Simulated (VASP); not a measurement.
Calculation: PBEsol GGA, VASP's PBE PAW potentials (set 64) (plane waves; VASP).

VASP ran on this input.

INCAR:
```
SYSTEM = ErN
PREC = Accurate
ENCUT = 520
EDIFF = 1E-6
NELM = 100
ALGO = Normal
LREAL = .FALSE.
LASPH = .TRUE.
ISMEAR = 0
SIGMA = 0.05
GGA = PS
LMAXMIX = 6
LWAVE = .FALSE.
LCHARG = .FALSE.
IBRION = 2
ISIF = 3
NSW = 60
EDIFFG = -0.01
```

**KPOINTS**
```
Automatic mesh
0
Gamma
9 9 9
0 0 0
```

### POSCAR
```
ErN
1
    0.0000000000     2.4088000000     2.4088000000
    2.4088000000     0.0000000000     2.4088000000
    2.4088000000     2.4088000000     0.0000000000
Er N
1 1
Direct
  0.0000000000   0.0000000000   0.0000000000
  0.5000000000   0.5000000000   0.5000000000
```

POTCAR, in this order: Er_3 N (PBE.64 set). Program: vasp_std.

Output of the run:

### OUTCAR
```
 ion  position               nearest neighbor table
   1  0.000  0.000  0.000-   2 2.41   2 2.41   2 2.41   2 2.41   2 2.41   2 2.41
   2  0.500  0.500  0.500-   1 2.41   1 2.41   1 2.41   1 2.41   1 2.41   1 2.41
  LATTYP: Found a face centered cubic cell.
 ALAT       =     4.8176000000
 Subroutine PRICEL returns:
 Original cell was already a primitive cell.
 Subroutine GETGRP returns: Found 48 space group operations
The static configuration has the point symmetry O_h .
The dynamic configuration has the point symmetry O_h .
 Subroutine INISYM returns: Found 48 space group operations
 Subroutine IBZKPT returns following result:
 Found     35 irreducible k-points:

 Following reciprocal coordinates:
            Coordinates               Weight
  0.000000  0.000000  0.000000      1.000000
  0.111111  0.000000  0.000000      8.000000
  0.222222  0.000000  0.000000      8.000000
  0.333333  0.000000  0.000000      8.000000
  0.444444  0.000000  0.000000      8.000000
  0.111111  0.111111  0.000000      6.000000
  0.222222  0.111111  0.000000     24.000000
  0.333333  0.111111  0.000000     24.000000
  0.444444  0.111111  0.000000     24.000000
 -0.444444  0.111111  0.000000     24.000000
 -0.333333  0.111111  0.000000     24.000000
 -0.222222  0.111111  0.000000     24.000000
 -0.111111  0.111111  0.000000     12.000000
  0.222222  0.222222  0.000000      6.000000
  0.333333  0.222222  0.000000     24.000000
  0.444444  0.222222  0.000000     24.000000
 -0.444444  0.222222  0.000000     24.000000
 -0.333333  0.222222  0.000000     24.000000
 -0.222222  0.222222  0.000000     12.000000
  0.333333  0.333333  0.000000      6.000000
  0.444444  0.333333  0.000000     24.000000
 -0.444444  0.333333  0.000000     24.000000
 -0.333333  0.333333  0.000000     12.000000
  0.444444  0.444444  0.000000      6.000000
 -0.444444  0.444444  0.000000     12.000000
  0.333333  0.222222  0.111111     24.000000
  0.444444  0.222222  0.111111     48.000000
 -0.444444  0.222222  0.111111     48.000000
  0.444444  0.333333  0.111111     24.000000
 -0.444444  0.333333  0.111111     48.000000
 -0.333333  0.333333  0.111111     48.000000
 -0.222222  0.333333  0.111111     24.000000
 -0.444444  0.444444  0.111111     24.000000
 -0.333333  0.444444  0.111111     24.000000
 -0.333333  0.444444  0.222222     24.000000
   k-points           NKPTS =     35   k-points in BZ     NKDIM =     35   number of bands    NBANDS=     11
   number of dos      NEDOS =    301   number of ions     NIONS =      2
   total plane-waves  NPLWV =  21952
   dimension x,y,z NGX =    28 NGY =   28 NGZ =   28
   dimension x,y,z NGXF=    56 NGYF=   56 NGZF=   56
   ions per type =               1   1
   PREC   = accura    normal or accurate (medium, high low for compatibility)
   ISTART =      0    job   : 0-new  1-cont  2-samecut
   ICHARG =      2    charge: 1-file 2-atom 10-const
   ISPIN  =      1    spin polarized calculation?
   LNONCOLLINEAR =      F non collinear calculations
   LSORBIT =      F    spin-orbit coupling
   INIWAV =      1    electr: 0-lowe 1-rand  2-diag
   ENCUT  =  520.0 eV  38.22 Ry    6.18 a.u.   6.33  6.33  6.33*2*pi/ulx,y,z
   NELM   =    100;   NELMIN=  2; NELMDL= -5     # of ELM steps
   EDIFF  = 0.1E-05   stopping-criterion for ELM
   LREAL  =      F    real-space projection
   NLSPLINE    = F    spline interpolate recip. space projectors
   LMAXMIX     =    6 max onsite mixed and CHGCAR
   VOSKOWN=      0    Vosko Wilk Nusair interpolation
   EDIFFG = -.1E-01   stopping-criterion for IOM
   NSW    =     60    number of steps for IOM
   NBLOCK =      1;   KBLOCK =     60    inner block; outer block
   IBRION =      2    ionic relax: 0-MD 1-quasi-New 2-CG
...
```

### OSZICAR
```
       N       E                     dE             d eps       ncg     rms          rms(c)
DAV:   1     0.421914442874E+02    0.42191E+02   -0.69484E+03  1163   0.134E+03
DAV:   2    -0.157995867556E+02   -0.57991E+02   -0.53839E+02  1296   0.429E+02
DAV:   3    -0.193196923697E+02   -0.35201E+01   -0.34709E+01  1262   0.859E+01
DAV:   4    -0.193669393841E+02   -0.47247E-01   -0.47148E-01  1168   0.619E+00
DAV:   5    -0.193674590054E+02   -0.51962E-03   -0.51702E-03  1258   0.545E-01    0.288E+01
DAV:   6    -0.174990959062E+02    0.18684E+01   -0.14597E+01  1337   0.329E+01    0.249E+01
DAV:   7    -0.173831432201E+02    0.11595E+00   -0.85830E-01  1378   0.855E+00    0.160E+01
DAV:   8    -0.173772799211E+02    0.58633E-02   -0.61560E-02  1230   0.403E+00    0.278E+00
DAV:   9    -0.173759840622E+02    0.12959E-02   -0.30331E-03  1251   0.696E-01    0.528E-01
DAV:  10    -0.173760390358E+02   -0.54974E-04   -0.32467E-04  1241   0.223E-01    0.141E-01
DAV:  11    -0.173760318367E+02    0.71991E-05   -0.51916E-05  1285   0.782E-02    0.862E-03
DAV:  12    -0.173760314686E+02    0.36812E-06   -0.17889E-06   607   0.136E-02
   1 F= -.17376031E+02 E0= -.17375925E+02  d E =-.173760E+02
       N       E                     dE             d eps       ncg     rms          rms(c)
DAV:   1    -0.174502960976E+02   -0.74264E-01   -0.16751E+00  1152   0.237E+01    0.365E+00
DAV:   2    -0.173920668724E+02    0.58229E-01   -0.23937E-01  1214   0.353E+00    0.129E+00
DAV:   3    -0.173781823499E+02    0.13885E-01   -0.32925E-02  1254   0.305E+00    0.107E+00
DAV:   4    -0.173731613649E+02    0.50210E-02   -0.13708E-02  1200   0.215E+00    0.372E-01
DAV:   5    -0.173731804128E+02   -0.19048E-04   -0.26104E-04  1151   0.249E-01    0.363E-02
DAV:   6    -0.173731751876E+02    0.52252E-05   -0.10309E-05  1127   0.303E-02    0.152E-02
DAV:   7    -0.173731739562E+02    0.12314E-05   -0.10256E-06   658   0.241E-02    0.195E-03
DAV:   8    -0.173731738259E+02    0.13031E-06   -0.50978E-07   550   0.843E-03
   2 F= -.17373174E+02 E0= -.17373023E+02  d E =0.285764E-02
       N       E                     dE             d eps       ncg     rms          rms(c)
DAV:   1    -0.174047928247E+02   -0.31619E-01   -0.50546E-01  1155   0.120E+01    0.204E+00
DAV:   2    -0.173869600738E+02    0.17833E-01   -0.77581E-02  1243   0.198E+00    0.733E-01
DAV:   3    -0.173825949681E+02    0.43651E-02   -0.11666E-02  1289   0.173E+00    0.616E-01
DAV:   4    -0.173809685780E+02    0.16264E-02   -0.45452E-03  1197   0.120E+00    0.201E-01
DAV:   5    -0.173809651158E+02    0.34622E-05   -0.90538E-05  1192   0.152E-01    0.225E-02
DAV:   6    -0.173809632960E+02    0.18198E-05   -0.67460E-06  1109   0.275E-02    0.715E-03
DAV:   7    -0.173809634000E+02   -0.10398E-06   -0.91327E-07   567   0.171E-02
   3 F= -.17380963E+02 E0= -.17380814E+02  d E =-.493193E-02
```

### OUTCAR
```
------------------------ aborting loop because EDIFF is reached ----------------------------------------
  FORCE on cell =-STRESS in cart. coord.  units (eV):
  Direction    XX          YY          ZZ          XY          YZ          ZX
  --------------------------------------------------------------------------------------
  Total       -0.0009423     -0.0009423     -0.0009423     -0.0000000      0.0000000     -0.0000000
  in kB       -0.0549778     -0.0549778     -0.0549778     -0.0000000      0.0000000     -0.0000000
  external PRESSURE =      -0.0549778 kB  Pullay stress =       0.0000000 kB
  volume of cell :       27.46
      direct lattice vectors                 reciprocal lattice vectors
     0.000000000  2.394586053  2.394586053    -0.208804357  0.208804357  0.208804357
     2.394586053  0.000000000  2.394586053     0.208804357 -0.208804357  0.208804357
     2.394586053  2.394586053  0.000000000     0.208804357  0.208804357 -0.208804357
  FREE ENERGIE OF THE ION-ELECTRON SYSTEM (eV)
  ---------------------------------------------------
  free  energy   TOTEN  =       -17.3809634000 eV

  energy  without entropy=      -17.3806645968  energy(sigma->0) =      -17.38081400

 reached required accuracy - stopping structural energy minimisation
```
(Selected blocks of OUTCAR.)

**CONTCAR**
```
ErN
   1.00000000000000
     0.0000000000000000    2.3945860528419365    2.3945860528419365
     2.3945860528419365    0.0000000000000000    2.3945860528419365
     2.3945860528419365    2.3945860528419365    0.0000000000000000
  Er              N
     1     1
Direct
     0.0000000000000000    0.0000000000000000    0.0000000000000000
     0.5000000000000000    0.5000000000000000    0.5000000000000000
```

The 4f electrons are frozen in the core of the lanthanide potential, so 4f levels, which can set the real gap, and their magnetism are missing.

The structure comes from a computed database's ErN entry (Fm-3m); how it stands against other phases isn't given here. This run relaxes it. Symmetry was kept, so distortions that lower it aren't found.
